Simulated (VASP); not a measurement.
# CdCO3 (Pm-3m) in VASP: single point with PBEsol

Aim: the single point of CdCO3 with PBEsol.

All numbers are computed with VASP 6.6.1; they aren't measurements. Logs are shortened: lines on timing, memory, paths and dates and some standing lists are left out, and cuts for length are marked.

## (1) The cell of the first run

It takes space group Pm-3m (No. 221, cubic). The conventional cell has a = 3.400 Å, b = 3.400 Å, c = 3.400 Å, α = 90.00°, β = 90.00°, γ = 90.00°. Cd (site symmetry m-3m) has 12 O at 2.40 Å and 8 C at 2.94 Å within 3.2 Å. Within 2.3 Å of C (site symmetry m-3m) lie 6 O at 1.70 Å. O (site symmetry 4/mmm) has 2 C at 1.70 Å within 2.3 Å.

## (2) Single point, PBEsol

The input, INCAR:

```
ALGO     = Normal         # electronic algorithm
EDIFF    = 1E-6           # SCF threshold, eV
ENCUT    = 600            # plane-wave cutoff, eV
GGA      = PS             # functional
GGA_COMPAT= F            
ISIF     = 2              # what is computed and relaxed
ISMEAR   = 0              # smearing method
LASPH    = T              # aspherical terms in the spheres
LCHARG   = F              # write CHGCAR
LREAL    = F              # projectors in reciprocal space
LWAVE    = F              # write WAVECAR
NBANDS   = 29             # bands
NELM     = 120            # most SCF steps
PREC     = Accurate       # precision mode
SIGMA    = 0.05           # smearing width, eV
```

The input, KPOINTS:

```
k-points
0
Gamma
  6 6 6
```

The input, POSCAR:

```
CdCO3
1.0
    3.4000000000      0.0000000000      0.0000000000
    0.0000000000      3.4000000000      0.0000000000
    0.0000000000      0.0000000000      3.4000000000
Cd C O
1 1 3
Direct
    0.0000000000      0.0000000000      0.0000000000
    0.5000000000      0.5000000000      0.5000000000
    0.5000000000      0.5000000000      0.0000000000
    0.5000000000      0.0000000000      0.5000000000
    0.0000000000      0.5000000000      0.5000000000
```

Potentials or basis: VASP PAW PBE potentials, release 64 (Cd_sv_GW, C, O).

Started as:

```
$ cat potpaw_PBE.64/Cd_sv_GW/POTCAR potpaw_PBE.64/C/POTCAR potpaw_PBE.64/O/POTCAR > POTCAR
$ mpirun -np 1 vasp_std > vasp.out
```

OUTCAR:

```text
EDIFF = 1E-6
   ENCUT = 600
   GGA = PS
   ISIF = 2
   ISMEAR = 0
   LASPH = T
   LREAL = F
   NELM = 120
   PREC = Accurate

 ion  position               nearest neighbor table
   1  0.000  0.000  0.000-
   2  0.500  0.500  0.500-   3 1.70   4 1.70   5 1.70   3 1.70   4 1.70   5 1.70
   3  0.500  0.500  0.000-   2 1.70   2 1.70
   4  0.500  0.000  0.500-   2 1.70   2 1.70
   5  0.000  0.500  0.500-   2 1.70   2 1.70

  LATTYP: Found a simple cubic cell.
 ALAT       =     3.4000000000

  Lattice vectors:

 A1 = (   3.4000000000,   0.0000000000,   0.0000000000)
 A2 = (   0.0000000000,   3.4000000000,   0.0000000000)
 A3 = (   0.0000000000,   0.0000000000,   3.4000000000)

Analysis of symmetry for initial positions (statically):
=====================================================================
 Subroutine PRICEL returns:
 Original cell was already a primitive cell.

 Routine SETGRP: Setting up the symmetry group for a
 simple cubic supercell.

 Subroutine GETGRP returns: Found 48 space group operations
 (whereof 48 operations were pure point group operations)
 out of a pool of 48 trial point group operations.

The static configuration has the point symmetry O_h .

Analysis of symmetry for dynamics (positions and initial velocities):
=====================================================================
 Subroutine PRICEL returns:
 Original cell was already a primitive cell.

 Routine SETGRP: Setting up the symmetry group for a
 simple cubic supercell.

 Subroutine GETGRP returns: Found 48 space group operations
 (whereof 48 operations were pure point group operations)
 out of a pool of 48 trial point group operations.

The dynamic configuration has the point symmetry O_h .

 Subroutine INISYM returns: Found 48 space group operations
 (whereof 48 operations are pure point group operations),
 and found     1 'primitive' translations

----------------------------------------------------------------------------------------

                                     Primitive cell

  volume of cell :      39.3040

  direct lattice vectors                    reciprocal lattice vectors
     3.400000000  0.000000000  0.000000000     0.294117647  0.000000000  0.000000000
     0.000000000  3.400000000  0.000000000     0.000000000  0.294117647  0.000000000
     0.000000000  0.000000000  3.400000000     0.000000000  0.000000000  0.294117647

  length of vectors
     3.400000000  3.400000000  3.400000000     0.294117647  0.294117647  0.294117647

  position of ions in fractional coordinates (direct lattice)
     0.000000000  0.000000000  0.000000000
     0.500000000  0.500000000  0.500000000
     0.500000000  0.500000000  0.000000000
     0.500000000  0.000000000  0.500000000
     0.000000000  0.500000000  0.500000000

  ion indices of the primitive-cell ions
   primitive index   ion index
                 1           1
                 2           2
                 3           3
                 4           4
                 5           5

----------------------------------------------------------------------------------------

 KPOINTS: k-points

Automatic generation of k-mesh.
 Grid dimensions read from file:
 generate k-points for:    6    6    6

 Generating k-lattice:

  Cartesian coordinates                     Fractional coordinates (reciprocal lattice)
     0.049019608  0.000000000  0.000000000     0.166666667  0.000000000  0.000000000
     0.000000000  0.049019608  0.000000000     0.000000000  0.166666667  0.000000000
     0.000000000  0.000000000  0.049019608     0.000000000  0.000000000  0.166666667

  Length of vectors
     0.049019608  0.049019608  0.049019608

  Shift w.r.t. Gamma in fractional coordinates (k-lattice)
     0.000000000  0.000000000  0.000000000

 Subroutine IBZKPT returns following result:
 ===========================================

 Found     20 irreducible k-points:

 Following reciprocal coordinates:
            Coordinates               Weight
  0.000000  0.000000  0.000000      1.000000
  0.166667  0.000000  0.000000      6.000000
  0.333333  0.000000  0.000000      6.000000
  0.500000  0.000000  0.000000      3.000000
  0.166667  0.166667  0.000000     12.000000
  0.333333  0.166667  0.000000     24.000000
[... 12 lines left out ...]
  0.500000  0.500000  0.333333      6.000000
  0.500000  0.500000  0.500000      1.000000
   k-points           NKPTS =     20   k-points in BZ     NKDIM =     20   number of bands    NBANDS=     29
   number of dos      NEDOS =    301   number of ions     NIONS =      5
   total plane-waves  NPLWV =  21952
   dimension x,y,z NGX =    28 NGY =   28 NGZ =   28
   dimension x,y,z NGXF=    56 NGYF=   56 NGZF=   56
   ions per type =               1   1   3
   NGX,Y,Z   is equivalent  to a cutoff of  13.69, 13.69, 13.69 a.u.
   NGXF,Y,Z  is equivalent  to a cutoff of  27.38, 27.38, 27.38 a.u.
 SYSTEM =  unknown system
   PREC   = accura    normal or accurate (medium, high low for compatibility)
   ISTART =      0    job   : 0-new  1-cont  2-samecut
   ICHARG =      2    charge: 1-file 2-atom 10-const
   ISPIN  =      1    spin polarized calculation?
   LNONCOLLINEAR =      F non collinear calculations
   LSORBIT =      F    spin-orbit coupling
   LASPH  =      T    aspherical Exc in radial PAW
   ENCUT  =  600.0 eV  44.10 Ry    6.64 a.u.   6.79  6.79  6.79*2*pi/ulx,y,z
   NELM   =    120;   NELMIN=  2; NELMDL= -5     # of ELM steps
   EDIFF  = 0.1E-05   stopping-criterion for ELM
   LREAL  =      F    real-space projection
   EDIFFG = 0.1E-04   stopping-criterion for IOM
   NSW    =      0    number of steps for IOM
   IBRION =     -1    ionic relax: 0-MD 1-quasi-New 2-CG
   NFREE  =      0    steps in history (QN), initial steepest desc. (CG)
   ISIF   =      2    stress and relaxation
   ISYM   =      2    0-nonsym 1-usesym 2-fastsym
   POTIM  = 0.5000    time-step for ionic-motion
   TEBEG  =    0.0;   TEEND  =   0.0 temperature during run
   PSTRESS=    0.0 pullay stress
   NELECT =      42.0000    total number of electrons
   NUPDOWN=      -1.0000    fix difference up-down
   EMIN   =  10.00;   EMAX   =-10.00  energy-range for DOS
   EFERMI =   0.00;   METHOD = LEGACY
   ISMEAR =     0;   SIGMA  =   0.05  broadening in eV -4-tet -1-fermi 0-gaus
   EFERMI_NEDOS =   21; number of points for ismear=-14 and -15
   IALGO  =     38    algorithm
   IMIX   =      4    mixing-type and parameters
     AMIX     =   0.40;   BMIX     =  1.00
     AMIX_MAG =   1.60;   BMIX_MAG =  1.00
  volume/ion in A,a.u.               =       7.86        53.05
  Fermi-wavevector in a.u.,A,eV,Ry     =   1.673705  3.162845 38.113860  2.801290
  Thomas-Fermi vector in A             =   2.758630
   LORBIT       =      0    0 simple, 1 ext, 2 COOP (PROOUT), +10 PAW based schemes
   GGA     = PS    functional components
   LHFCALC =     F    Hartree Fock is set to
   AEXX    =    0.0000 exact exchange contribution
   IVDW    =     0    specifies the selected vdW correction
   LEPSILON=     F    determine dielectric tensor
   LRPA    =     F    only Hartree local field effects (RPA)
 non-spin polarized calculation
 Gauss-broadening in eV      SIGMA  =   0.05
  energy-cutoff  :      600.00
  volume of cell :       39.30
 maximum number of plane-waves:      1357
 NGX is ok and might be reduce to    28
   NGX = 13   NGY = 13   NGZ = 13

 number of electron      41.9999974 magnetization

 Free energy of the ion-electron system (eV)
  ---------------------------------------------------
  ext. energy  EPLUGINS =         0.00000000
  ---------------------------------------------------
  free energy    TOTEN  =       -24.41010252 eV

  energy without entropy =      -24.40159324  energy(sigma->0) =      -24.40584788

 E-fermi :   7.0428     XC(G=0): -13.5623

 val. band max:        7.0338920308   @ k =   0.5000   0.3333   0.1667
 cond. band min:       7.0541893248   @ k =   0.3333   0.1667   0.0000
 fundamental gap:      0.0202972940
 Fermi energy:         7.0427616755

 k-point     1 :       0.0000    0.0000    0.0000
  band No.  band energies     occupation
      1     -93.1450      2.00000
      2     -54.2780      2.00000
      3     -54.2780      2.00000
      4     -54.2780      2.00000
      5     -15.1783      2.00000
      6      -9.6561      2.00000
[... 21 lines left out ...]
     28      21.8193      0.00000
     29      23.2897      0.00000

 k-point     2 :       0.1667    0.0000    0.0000
  band No.  band energies     occupation
      1     -93.1449      2.00000
      2     -54.2794      2.00000
      3     -54.2777      2.00000
      4     -54.2777      2.00000
      5     -14.9646      2.00000
      6     -10.1609      2.00000
[... 21 lines left out ...]
     28      21.9508      0.00000
     29      21.9604      0.00000

 k-point     3 :       0.3333    0.0000    0.0000
  band No.  band energies     occupation
      1     -93.1448      2.00000
      2     -54.2828      2.00000
      3     -54.2773      2.00000
      4     -54.2773      2.00000
      5     -14.3944      2.00000
      6     -11.2466      2.00000
[... 21 lines left out ...]
     28      20.8865      0.00000
     29      20.8865      0.00000

 k-point     4 :       0.5000    0.0000    0.0000
  band No.  band energies     occupation
      1     -93.1447      2.00000
      2     -54.2842      2.00000
      3     -54.2770      2.00000
      4     -54.2770      2.00000
      5     -13.9336      2.00000
      6     -11.9386      2.00000
[... 469 lines left out ...]
     28      19.1228      0.00000
     29      20.5252      0.00000

 k-point    19 :       0.5000    0.5000    0.3333
  band No.  band energies     occupation
      1     -93.1443      2.00000
      2     -54.2835      2.00000
      3     -54.2835      2.00000
      4     -54.2815      2.00000
      5     -11.8954      2.00000
      6     -11.5770      2.00000
[... 21 lines left out ...]
     28      19.8179      0.00000
     29      20.4103      0.00000

 k-point    20 :       0.5000    0.5000    0.5000
  band No.  band energies     occupation
      1     -93.1443      2.00000
      2     -54.2834      2.00000
      3     -54.2834      2.00000
      4     -54.2834      2.00000
      5     -11.5621      2.00000
      6     -11.5621      2.00000
[... 21 lines left out ...]
     28      20.5753      0.00000
     29      20.5753      0.00000

------------------------ aborting loop because EDIFF is reached ----------------------------------------

  FORCE on cell =-STRESS in cart. coord.  units (eV):
  Direction    XX          YY          ZZ          XY          YZ          ZX
  --------------------------------------------------------------------------------------
  -------------------------------------------------------------------------------------
  Total        3.5344711      3.5344711      3.5344711     -0.0000000      0.0000000      0.0000000
  in kB      144.0781973    144.0781973    144.0781973     -0.0000000      0.0000000      0.0000000
  external PRESSURE =     144.0781973 kB  Pullay stress =       0.0000000 kB

 VOLUME and BASIS-vectors are now :
 -----------------------------------------------------------------------------
  energy-cutoff  :      600.00
  volume of cell :       39.30
      direct lattice vectors                 reciprocal lattice vectors
     3.400000000  0.000000000  0.000000000     0.294117647  0.000000000  0.000000000
     0.000000000  3.400000000  0.000000000     0.000000000  0.294117647  0.000000000
     0.000000000  0.000000000  3.400000000     0.000000000  0.000000000  0.294117647

 POSITION                                       TOTAL-FORCE (eV/Angst)
 -----------------------------------------------------------------------------------
      0.00000      0.00000      0.00000         0.000000      0.000000      0.000000
      1.70000      1.70000      1.70000         0.000000      0.000000      0.000000
      1.70000      1.70000      0.00000         0.000000      0.000000      0.000000
      1.70000      0.00000      1.70000         0.000000      0.000000      0.000000
      0.00000      1.70000      1.70000         0.000000      0.000000      0.000000
 -----------------------------------------------------------------------------------
    total drift:                               -0.000000      0.000000      0.000000

  FREE ENERGIE OF THE ION-ELECTRON SYSTEM (eV)
  ---------------------------------------------------
  free  energy   TOTEN  =       -24.4101025242 eV

  energy  without entropy=      -24.4015932435  energy(sigma->0) =      -24.40584788
```

It took 22 s on 1 thread of Intel Xeon Platinum 8488C (Sapphire Rapids), shared host; peak memory 0.18 GiB.

Results:

| Property | Result |
| --- | --- |
| Free energy | -24.4101 eV |
| Pressure | 14.4 GPa |
| Band gap on the k mesh | zero (bands 21 and 22 overlap by 1.99 eV) |

Caveat: the cell stands under pressure; the PAW data sets were made with another functional, which shifts forces and pressure a little.

The gap in the log of VASP goes by the Fermi energy; the results here count the filled bands.